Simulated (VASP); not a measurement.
VASP runs on Ir (space group Fm-3m) share one base input (PBE GGA, plane waves, VASP's PBE PAW potentials (set 64)) and change the settings named in each case.

KPOINTS:
```
K-points
0
gamma
 12 12 12
```

**INCAR**
```
ALGO = Normal
EDIFF = 1E-6
ENCUT = 300
GGA = PE
ISIF = 2
ISMEAR = -1
LASPH = T
LCHARG = F
LMAXMIX = 6
LREAL = F
LWAVE = F
NELM = 100
PREC = Accurate
SIGMA = 0.05
SYSTEM = Ir
```

**POSCAR**
```
Ir
1
    0.0000000000     1.9705140000     1.9705140000
    1.9705140000     0.0000000000     1.9705140000
    1.9705140000     1.9705140000     0.0000000000
Ir
1
Direct
  0.0000000000   0.0000000000   0.0000000000
```

POTCAR, in this order: Ir (PBE.64 set). Program: vasp_std.

```csv
change,E(σ→0) (eV/atom),pressure (GPa),−TS (eV)
base run,-8.8239,-17.23,-0.0055
"GGA removed, POTCAR Ir (LDA.64 set)",-10.2011,(withheld),-0.0055
"GGA_COMPAT = .FALSE., LNONCOLLINEAR = .TRUE., LSORBIT = .TRUE., MAGMOM = 0.0 0.0 0.0, program vasp_ncl",-9.2186,(withheld),-0.0066
KPOINTS 7×7×7 Γ-centred mesh,-8.8783,-17.83,-0.0045
```

Some entries are withheld; supply them.

- GGA removed, POTCAR Ir (LDA.64 set), pressure (GPa): -31.10
- GGA_COMPAT = .FALSE., LNONCOLLINEAR = .TRUE., LSORBIT = .TRUE., MAGMOM = 0.0 0.0 0.0, program vasp_ncl, pressure (GPa): -15.89

Energies of different potentials or functionals have different zeros.  Unless said otherwise, spin-orbit coupling is left out, though it shifts the bands of the heavy elements here. At 300 eV the pressure can carry a Pulay error. −TS moves about as much between the two k-meshes as with spin-orbit coupling, so its small changes aren't resolved here.

Left out are runs that ran out of time, are held back, or changed the cell or the kind of run, fixed moments of cells without a moment, rows past the twelfth, gaps on odd meshes, pressures of charged cells and columns that move by less than the noise.

The structure comes from a computed database's Ir entry; how it stands against other phases isn't given here. The cell was not relaxed at this level, its lattice was scaled by up to 2.5 %.
